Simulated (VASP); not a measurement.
# BeH2: band edges, masses and strain, part 6 of 10

Wanted: where the band edges of BeH2 lie, how heavy the carriers are and how strain moves the gap. The cell is generated by rule, not measured, and may not be a known phase.

VASP 6.6.1, plane waves and PAW; the level of theory is named at each step.

So far, least gap on mesh and path (eV): step 3 (bands on a dense mesh) 3.98; step 5 (k-mesh 12×12×6, points per path segment 16) 3.97; step 7 (k-mesh 12×12×6, points per path segment 16, strain hydrostatic …) 3.98.

## Step 9: Bands of the strained cell, strain hydrostatic 0.5 %

Level of this step: PBEsol; plane waves and PAW (Be, H); invented cell (VASP).

INCAR

```
SYSTEM = BeH2
PREC = Accurate
ENCUT = 400
EDIFF = 1E-06
NELM = 100
ISMEAR = 0
SIGMA = 0.02
LREAL = .FALSE.
ALGO = Normal
GGA = PS
NBANDS = 15
LORBIT = 11
LWAVE = .FALSE.
LCHARG = .FALSE.
KPAR = 4
ISIF = 2
```

POSCAR

```
BeH2
1.0
    2.6293804478      0.0000000000      0.0000000000
   -1.3146902234      2.2771102638      0.0000000000
    0.0000000000      0.0000000000      5.0613810000
Be H
1 2
Direct
    0.0000000000      0.0000000000      0.0000000000
    0.3333333330      0.6666666670      0.1581436848
    0.6666666670      0.3333333330      0.8418563152
```

KPOINTS

```
Automatic mesh
0
Gamma
12 12 6
0 0 0
```

KPOINTS_OPT

```
Line mode
16
Line-mode
Reciprocal
  0.00000000   0.00000000   0.00000000 GAMMA
  0.50000000   0.00000000   0.00000000 M

  0.50000000   0.00000000   0.00000000 M
  0.33333333   0.33333333   0.00000000 K

  0.33333333   0.33333333   0.00000000 K
  0.00000000   0.00000000   0.00000000 GAMMA

  0.00000000   0.00000000   0.00000000 GAMMA
  0.00000000   0.00000000   0.50000000 A

  0.00000000   0.00000000   0.50000000 A
  0.50000000   0.00000000   0.50000000 L

  0.50000000   0.00000000   0.50000000 L
  0.33333333   0.33333333   0.50000000 H

  0.33333333   0.33333333   0.50000000 H
  0.00000000   0.00000000   0.50000000 A

  0.50000000   0.00000000   0.50000000 L
  0.50000000   0.00000000   0.00000000 M

  0.33333333   0.33333333   0.00000000 K
  0.33333333   0.33333333   0.50000000 H
```

PAW data sets: Be and H (PBE family, release 64).

On the command line:

```
mpirun -np 4 vasp_std
```

What it wrote:

```text
[... set-up lines as in an earlier step ...]
 entering main loop
       N       E                     dE             d eps       ncg     rms          rms(c)
DAV:   1    -0.328327287649E+01   -0.32833E+01   -0.14069E+03  3024   0.167E+02
DAV:   2    -0.103115697537E+02   -0.70283E+01   -0.68858E+01  4099   0.425E+01
DAV:   3    -0.104580673469E+02   -0.14650E+00   -0.14642E+00  3553   0.448E+00
DAV:   4    -0.104582319186E+02   -0.16457E-03   -0.16457E-03  3791   0.170E-01
[...]
DAV:  11    -0.100823072792E+02   -0.36169E-05   -0.53172E-06  3980   0.734E-03    0.445E-03
DAV:  12    -0.100823087517E+02   -0.14726E-05   -0.18181E-06  3483   0.438E-03    0.436E-04
DAV:  13    -0.100823087337E+02    0.17978E-07   -0.21793E-08  2949   0.655E-04
   1 F= -.10082309E+02 E0= -.10082309E+02  d E =-.218977E-37
 Start KPOINTS_OPT (optional k-point list driver)
k-point batch [1-100\144]
       N       E                     dE             ncg
DAV:   1    -0.150209255286E+04   -0.12621E+05     3008
DAV:   2    -0.215040895699E+04   -0.64832E+03     4058
DAV:   3    -0.216400436867E+04   -0.13595E+02     3728
DAV:   4    -0.216401806915E+04   -0.13700E-01     3701
DAV:   5    -0.216401808489E+04   -0.15735E-04     3749
DAV:   6    -0.216401808492E+04   -0.29137E-07     3296
k-point batch [101-144\144]
       N       E                     dE             ncg
DAV:   1     0.454560531253E+04   -0.71085E+04     1320
DAV:   2     0.425351774110E+04   -0.29209E+03     1740
DAV:   3     0.424788180203E+04   -0.56359E+01     1600
DAV:   4     0.424787661180E+04   -0.51902E-02     1754
DAV:   5     0.424787660568E+04   -0.61210E-05     1614
DAV:   6     0.424787660567E+04   -0.10286E-07     1429
```

The job ended after 11 s (4 MPI ranks of AMD EPYC 7R43, shared host; peak memory 0.57 GiB).

From OUTCAR (step 9):

```text
  Total       -3.0716541     -3.0716541     -0.1442187     -0.0000000      0.0000000     -0.0000000
  in kB     -162.3963886   -162.3963886     -7.6247491     -0.0000000      0.0000000     -0.0000000
  external PRESSURE =    -110.8058421 kB  Pullay stress =       0.0000000 kB

 POSITION                                       TOTAL-FORCE (eV/Angst)
 -----------------------------------------------------------------------------------
      0.00000      0.00000      0.00000        -0.000000      0.000000      0.000000
     -0.00000      1.51807      0.80043        -0.000000     -0.000000     -0.002174
      1.31469      0.75904      4.26096         0.000000      0.000000      0.002174
 -----------------------------------------------------------------------------------
    total drift:                                0.000000     -0.000000      0.000000

  FREE ENERGIE OF THE ION-ELECTRON SYSTEM (eV)
  ---------------------------------------------------
  free  energy   TOTEN  =       -10.0823087337 eV

  energy  without entropy=      -10.0823087337  energy(sigma->0) =      -10.08230873

[... 2 parts as in an earlier step ...]

[... 1 further part left out ...]
[key lines of the parts left out:]
E-fermi :  -2.0322
```

The run ends at a pressure of -11.08 GPa, with forces up to 0.0022 eV/Å.

## Step 10: Strained cell, atoms relaxed, strain along x -0.5 %

INCAR: that of step 9 with these lines changed.

```diff
@@ -10,3 +10,3 @@
 GGA = PS
-NBANDS = 15
+NBANDS = 8
 LORBIT = 11
@@ -15,2 +15,5 @@
 KPAR = 4
+IBRION = 2
+NSW = 30
 ISIF = 2
+EDIFFG = -0.003
```

POSCAR

```
BeH2
1.0
    2.6032174582      0.0000000000      0.0000000000
   -1.3016087286      2.2657813570      0.0000000000
    0.0000000000      0.0000000000      5.0362000000
Be H
1 2
Direct
    0.0000000000      0.0000000000      0.0000000000
    0.3333333330      0.6666666670      0.1596339806
    0.6666666670      0.3333333330      0.8403660194
```

KPOINTS is that of step 9.

On the command line:

```
mpirun -np 4 vasp_std
```

What it wrote:

```text
[... set-up lines as in an earlier step ...]
 entering main loop
       N       E                     dE             d eps       ncg     rms          rms(c)
DAV:   1    -0.585418178852E+01   -0.58542E+01   -0.15537E+03  3928   0.316E+02
DAV:   2    -0.104405824647E+02   -0.45864E+01   -0.44911E+01  5576   0.402E+01
DAV:   3    -0.105060834753E+02   -0.65501E-01   -0.65501E-01  4248   0.510E+00
DAV:   4    -0.105061629262E+02   -0.79451E-04   -0.79451E-04  6264   0.179E-01
[...]
DAV:  11    -0.101257216712E+02   -0.39739E-05   -0.80303E-06  4600   0.145E-02    0.450E-03
DAV:  12    -0.101257230596E+02   -0.13884E-05   -0.24660E-06  4768   0.825E-03    0.297E-04
DAV:  13    -0.101257230458E+02    0.13754E-07   -0.36528E-08  3744   0.131E-03
   1 F= -.10125723E+02 E0= -.10125723E+02  d E =-.101257E+02
[...]
N       E                     dE             d eps       ncg     rms          rms(c)
DAV:   1    -0.101257330606E+02   -0.10001E-04   -0.18704E-04  3888   0.907E-02    0.302E-03
DAV:   2    -0.101257330087E+02    0.51848E-07   -0.15491E-06  4592   0.940E-03
   2 F= -.10125733E+02 E0= -.10125733E+02  d E =-.996291E-05
[...]
trial-energy change:   -0.000010  1 .order   -0.000010   -0.000011   -0.000009
 step:   4.0000(harm=  4.6144)  dis= 0.00170  next Energy=   -10.125749 (dE=-0.260E-04)
[...]
N       E                     dE             d eps       ncg     rms          rms(c)
DAV:   1    -0.101257475297E+02   -0.14469E-04   -0.16564E-03  3872   0.271E-01    0.911E-03
DAV:   2    -0.101257471351E+02    0.39463E-06   -0.13390E-05  4792   0.276E-02    0.532E-03
DAV:   3    -0.101257464188E+02    0.71622E-06   -0.19054E-06  4768   0.515E-03
   3 F= -.10125746E+02 E0= -.10125746E+02  d E =-.233730E-04
[...]
reached required accuracy - stopping structural energy minimisation
```

Wall time 12 s (4 MPI ranks); peak memory 0.56 GiB.

OUTCAR, selected parts (step 10):

```text
  Total       -2.9058721     -2.9421264     -0.1422245     -0.0000000      0.0006087      0.0000000
  in kB     -156.7312737   -158.6866852     -7.6710268     -0.0000000      0.0328296      0.0000000
  external PRESSURE =    -107.6963286 kB  Pullay stress =       0.0000000 kB

 POSITION                                       TOTAL-FORCE (eV/Angst)
 -----------------------------------------------------------------------------------
      0.00000      0.00000      0.00000         0.000000      0.000000      0.000000
     -0.00000      1.51222      0.80516         0.000000      0.000507      0.000307
      1.30161      0.75356      4.23104        -0.000000     -0.000507     -0.000307
 -----------------------------------------------------------------------------------
    total drift:                                0.000000     -0.000000     -0.000000

  FREE ENERGIE OF THE ION-ELECTRON SYSTEM (eV)
  ---------------------------------------------------
  free  energy   TOTEN  =       -10.1257464188 eV

  energy  without entropy=      -10.1257464188  energy(sigma->0) =      -10.12574642

[... 1 part as in an earlier step ...]

[... 3 further parts left out ...]
[key lines of the parts left out:]
E-fermi :  -2.0074
```

The run keeps the 4 symmetry operations of its start, so it cannot find a distortion of lower symmetry.

Hardly anything moved in the relaxation; the energy changed by under 0.2 meV an atom.

## Step 11: Bands of the strained cell, strain along x -0.5 %

INCAR: that of step 10 with these lines changed.

```diff
@@ -10,3 +10,3 @@
 GGA = PS
-NBANDS = 8
+NBANDS = 15
 LORBIT = 11
@@ -15,5 +15,2 @@
 KPAR = 4
-IBRION = 2
-NSW = 30
 ISIF = 2
-EDIFFG = -0.003
```

POSCAR

```
BeH2
1.0
    2.6032174582      0.0000000000      0.0000000000
   -1.3016087286      2.2657813570      0.0000000000
    0.0000000000      0.0000000000      5.0362000000
Be H
1 2
Direct
    0.0000000000      0.0000000000      0.0000000000
    0.3337077481      0.6674154972      0.1598744982
    0.6662922519      0.3325845028      0.8401255018
```

KPOINTS is that of step 10.

KPOINTS_OPT

```
Line mode
16
Line-mode
Reciprocal
  0.00000000   0.00000000   0.00000000 GAMMA
 -0.66500417   0.33250208   0.00000000 X

 -0.66500417   0.33250208   0.00000000 X
 -0.50000000   0.00000000   0.00000000 S

 -0.50000000   0.00000000   0.00000000 S
 -0.50000000   0.00000000   0.50000000 R

 -0.50000000   0.00000000   0.50000000 R
 -0.66500417   0.33250208   0.50000000 A

 -0.66500417   0.33250208   0.50000000 A
  0.00000000   0.00000000   0.50000000 Z

  0.00000000   0.00000000   0.50000000 Z
  0.00000000   0.00000000   0.00000000 GAMMA

  0.00000000   0.00000000   0.00000000 GAMMA
  0.00000000  -0.50000000   0.00000000 Y

  0.00000000  -0.50000000   0.00000000 Y
 -0.33499583  -0.33250208   0.00000000 X1

 -0.33499583  -0.33250208   0.00000000 X1
 -0.33499583  -0.33250208   0.50000000 A1

 -0.33499583  -0.33250208   0.50000000 A1
  0.00000000  -0.50000000   0.50000000 T

  0.00000000  -0.50000000   0.50000000 T
  0.00000000  -0.50000000   0.00000000 Y

  0.00000000   0.00000000   0.50000000 Z
  0.00000000  -0.50000000   0.50000000 T
```

On the command line:

```
mpirun -np 4 vasp_std
```

What it wrote:

```text
[... set-up lines as in an earlier step ...]
 entering main loop
       N       E                     dE             d eps       ncg     rms          rms(c)
DAV:   1    -0.318013788782E+01   -0.31801E+01   -0.14039E+03  7300   0.169E+02
DAV:   2    -0.103507141209E+02   -0.71706E+01   -0.70197E+01  9932   0.426E+01
DAV:   3    -0.105051090449E+02   -0.15439E+00   -0.15432E+00  8730   0.458E+00
DAV:   4    -0.105052817050E+02   -0.17266E-03   -0.17266E-03  9031   0.174E-01
[...]
DAV:  11    -0.101257450594E+02   -0.37621E-05   -0.52956E-06  9675   0.737E-03    0.429E-03
DAV:  12    -0.101257464482E+02   -0.13888E-05   -0.16603E-06  8345   0.422E-03    0.403E-04
DAV:  13    -0.101257464319E+02    0.16383E-07   -0.21286E-08  7109   0.637E-04
   1 F= -.10125746E+02 E0= -.10125746E+02  d E =-.275376E-42
 Start KPOINTS_OPT (optional k-point list driver)
k-point batch [1-192\192]
       N       E                     dE             ncg
DAV:   1    -0.202494536701E+04   -0.28404E+05     5768
DAV:   2    -0.329169843939E+04   -0.12668E+04     7823
DAV:   3    -0.331709010140E+04   -0.25392E+02     6901
DAV:   4    -0.331711462870E+04   -0.24527E-01     7363
DAV:   5    -0.331711465644E+04   -0.27743E-04     6950
DAV:   6    -0.331711465649E+04   -0.47863E-07     6256
```

Elapsed: 20 s, on 4 MPI ranks; peak memory 0.75 GiB; 76 s of CPU time.

From OUTCAR (step 11):

```text
  Total       -2.9057179     -2.9420983     -0.1424264     -0.0000000      0.0005857      0.0000000
  in kB     -156.7229538   -158.6851689     -7.6819170     -0.0000000      0.0315912      0.0000000
  external PRESSURE =    -107.6966799 kB  Pullay stress =       0.0000000 kB

 POSITION                                       TOTAL-FORCE (eV/Angst)
 -----------------------------------------------------------------------------------
      0.00000      0.00000      0.00000        -0.000000      0.000000      0.000000
     -0.00000      1.51222      0.80516         0.000000      0.000394      0.000263
      1.30161      0.75356      4.23104        -0.000000     -0.000394     -0.000263
 -----------------------------------------------------------------------------------
    total drift:                                0.000000      0.000000      0.000000

  FREE ENERGIE OF THE ION-ELECTRON SYSTEM (eV)
  ---------------------------------------------------
  free  energy   TOTEN  =       -10.1257464319 eV

  energy  without entropy=      -10.1257464319  energy(sigma->0) =      -10.12574643

[... 1 part as in an earlier step ...]

[... 2 further parts left out ...]
[key lines of the parts left out:]
E-fermi :  -1.9336
```

Within 0.02 Å the cell has space group P-3m1; at a tight tolerance a small distortion makes it C2/m.

The electronic bands at the labelled points (eV, zero at the valence-band top; v1 is the highest filled band, c1 the lowest empty one):

```csv
point,v2,v1,c1,c2,c3,c4
Γ,-7.90,-2.62,5.21,13.91,13.99,15.68
0.53 of the way,-5.85,-0.56,6.54,7.03,9.12,13.21
X,-1.80,-1.76,5.02,7.37,8.36,8.38
0.47 of the way,-3.21,-0.70,5.65,6.09,7.78,11.52
S,-3.81,-0.55,5.45,5.66,9.85,11.49
0.47 of the way,-3.79,-0.54,5.16,5.50,9.86,12.26
R,-3.77,-0.52,4.91,5.26,9.88,13.93
0.47 of the way,-3.31,-0.62,5.40,5.52,7.75,12.23
A,-1.76,-1.73,5.24,6.89,7.74,7.76
0.47 of the way,-5.76,-0.97,6.23,8.14,11.34,12.02
Z,-7.79,-3.16,8.33,10.30,13.92,14.00
0.47 of the way,-7.84,-2.93,6.44,13.03,13.92,13.99
Γ,-7.90,-2.62,5.21,13.91,13.99,15.68
0.47 of the way,-6.72,-1.35,6.36,8.14,11.66,12.74
Y,-3.84,-0.62,5.39,5.65,9.98,11.45
0.47 of the way,-3.36,-0.70,5.72,5.89,8.01,11.64
X1,-1.80,-1.76,5.02,7.37,8.36,8.38
0.47 of the way,-1.78,-1.75,5.11,7.16,8.05,8.08
A1,-1.76,-1.73,5.24,6.89,7.74,7.76
0.53 of the way,-3.32,-0.67,5.35,5.52,7.79,12.28
T,-3.79,-0.58,4.84,5.24,10.00,13.99
0.47 of the way,-3.81,-0.60,5.05,5.44,9.99,12.46
Y,-3.84,-0.62,5.39,5.65,9.98,11.45
jump to Z,-7.79,-3.16,8.33,10.30,13.92,14.00
0.53 of the way,-6.27,-1.47,6.46,10.51,11.30,11.62
T,-3.79,-0.58,4.84,5.24,10.00,13.99
```

Of the projections kept (Be, H), the largest for each band there; the rest of the weight can lie on other orbitals:

```csv
point,v2,v1,c1,c2,c3,c4
Γ,Be 0.57,H 0.59,Be 0.76,Be 0.98,Be 0.98,H 0.79
X,H 0.57,H 0.58,Be 0.95,Be 0.96,H 0.56,H 0.56
S,Be 0.50,H 0.61,Be 0.86,Be 0.53,Be 0.94,Be 0.75
R,Be 0.50,H 0.62,Be 0.86,Be 0.61,Be 0.94,H 0.51
A,H 0.57,H 0.58,Be 0.95,Be 0.95,H 0.55,H 0.55
Z,Be 0.57,H 0.60,H 0.53,Be 0.60,Be 0.98,Be 0.98
```

The electronic bands as a text plot (rows in eV, shown from -7.9 to 7.8 only; labels by their first letter):

```
    7.4 |   +   +        +++  ++         +     +++ ++        + +
    6.8 |   ++   +         +                   +  ++
    6.1 |  +  ++  +       +  +      +   ++    +     +           +
    5.5 |++  +++ ++++++++++++ +      +++    ++++  +++++++++   +
    4.8 |       +     +++    +            +     ++    +++
    4.2 |                                  +                   ++
    3.5 |
    2.9 |
    2.2 |
    1.6 |
    0.9 |
    0.3 |     *
   -0.4 |    *    ********   **           *****      ******    **
   -1.1 |   *  * *        * *            *     *    *         *
   -1.7 |  *    *          *   *        *       ****         *
   -2.4 |**      *        *     *    ***            *       *
   -3.0 |      *  *      *  *    ****          *     *     *
   -3.7 |          ******                   ***       *****     *
   -4.3 |     *              *                                 *
   -5.0 |                     *            *
   -5.6 |    *                            *                   *
   -6.3 |   *                  *         *
   -6.9 |  *                    *       *                   **
   -7.6 |**                      *******                   *
         Γ      X   S  R   A       Z  Γ     Y   X  A   T Y|Z    T
```

## Step 12: Strained cell, atoms relaxed, strain along x 0.5 %

INCAR: that of step 11 with these lines changed.

```diff
@@ -10,3 +10,3 @@
 GGA = PS
-NBANDS = 15
+NBANDS = 8
 LORBIT = 11
@@ -15,2 +15,5 @@
 KPAR = 4
+IBRION = 2
+NSW = 30
 ISIF = 2
+EDIFFG = -0.003
```

POSCAR

```
BeH2
1.0
    2.6293804478      0.0000000000      0.0000000000
   -1.3146902234      2.2657813570      0.0000000000
    0.0000000000      0.0000000000      5.0362000000
Be H
1 2
Direct
    0.0000000000      0.0000000000      0.0000000000
    0.3333333330      0.6666666670      0.1596339806
    0.6666666670      0.3333333330      0.8403660194
```

KPOINTS is that of step 11.

On the command line:

```
mpirun -np 4 vasp_std
```

What it wrote:

```text
[... set-up lines as in an earlier step ...]
 entering main loop
       N       E                     dE             d eps       ncg     rms          rms(c)
DAV:   1    -0.568045042944E+01   -0.56805E+01   -0.15261E+03  3888   0.315E+02
DAV:   2    -0.104014380147E+02   -0.47210E+01   -0.46538E+01  5504   0.409E+01
DAV:   3    -0.104721765302E+02   -0.70739E-01   -0.70739E-01  4440   0.537E+00
DAV:   4    -0.104722536417E+02   -0.77111E-04   -0.77111E-04  6152   0.175E-01
[...]
DAV:  11    -0.100970617613E+02   -0.38693E-05   -0.80101E-06  4576   0.145E-02    0.451E-03
DAV:  12    -0.100970631169E+02   -0.13556E-05   -0.24988E-06  4824   0.826E-03    0.295E-04
DAV:  13    -0.100970631012E+02    0.15724E-07   -0.33894E-08  3624   0.130E-03
   1 F= -.10097063E+02 E0= -.10097063E+02  d E =-.100971E+02
[...]
N       E                     dE             d eps       ncg     rms          rms(c)
DAV:   1    -0.100970800470E+02   -0.16930E-04   -0.31418E-04  3896   0.118E-01    0.369E-03
DAV:   2    -0.100970800279E+02    0.19123E-07   -0.26797E-06  4520   0.120E-02
   2 F= -.10097080E+02 E0= -.10097080E+02  d E =-.169267E-04
[...]
trial-energy change:   -0.000017  1 .order   -0.000017   -0.000019   -0.000015
 step:   4.0000(harm=  4.6220)  dis= 0.00208  next Energy=   -10.097107 (dE=-0.440E-04)
[...]
N       E                     dE             d eps       ncg     rms          rms(c)
DAV:   1    -0.100971045749E+02   -0.24528E-04   -0.27856E-03  3888   0.352E-01    0.111E-02
DAV:   2    -0.100971041925E+02    0.38236E-06   -0.23647E-05  4736   0.356E-02    0.648E-03
DAV:   3    -0.100971032064E+02    0.98614E-06   -0.40253E-06  4880   0.718E-03
   3 F= -.10097103E+02 E0= -.10097103E+02  d E =-.401052E-04
[...]
reached required accuracy - stopping structural energy minimisation
```

It took 12 s on 4 MPI ranks; peak memory 0.56 GiB; 47 s of CPU time.

From OUTCAR (step 12):

```text
  Total       -3.0382945     -3.0052674     -0.1434898     -0.0000000     -0.0006874     -0.0000000
  in kB     -162.2430304   -160.4794046     -7.6622632     -0.0000000     -0.0367047     -0.0000000
  external PRESSURE =    -110.1282328 kB  Pullay stress =       0.0000000 kB

 POSITION                                       TOTAL-FORCE (eV/Angst)
 -----------------------------------------------------------------------------------
      0.00000      0.00000      0.00000        -0.000000      0.000000      0.000000
     -0.00000      1.50879      0.80186        -0.000000     -0.000578     -0.000531
      1.31469      0.75699      4.23434         0.000000      0.000578      0.000531
 -----------------------------------------------------------------------------------
    total drift:                               -0.000000      0.000000      0.000000

  FREE ENERGIE OF THE ION-ELECTRON SYSTEM (eV)
  ---------------------------------------------------
  free  energy   TOTEN  =       -10.0971032064 eV

  energy  without entropy=      -10.0971032064  energy(sigma->0) =      -10.09710321

[... 2 parts as in an earlier step ...]

[... 2 further parts left out ...]
[key lines of the parts left out:]
E-fermi :  -2.0479
```

No atom moved by 0.005 Å in the relaxation.

(Continued in part 7 of 10.)

[Lines on the potential files, build, host, timing and source positions are cut from VASP's logs without a mark.]

[Logs are printed without paths, hosts, clocks, repeated set-up lines and the standing remarks that a program may print on its own settings, such as how far it seeks lower states.]

[Hosts, paths, dates, database ids (printed as entryN), source tags and the programs' standing remarks are cut or masked in the printed files.]

[In band tables of VASP the shares of atoms and orbitals are scaled to a sum of 1 inside the atoms' spheres.]
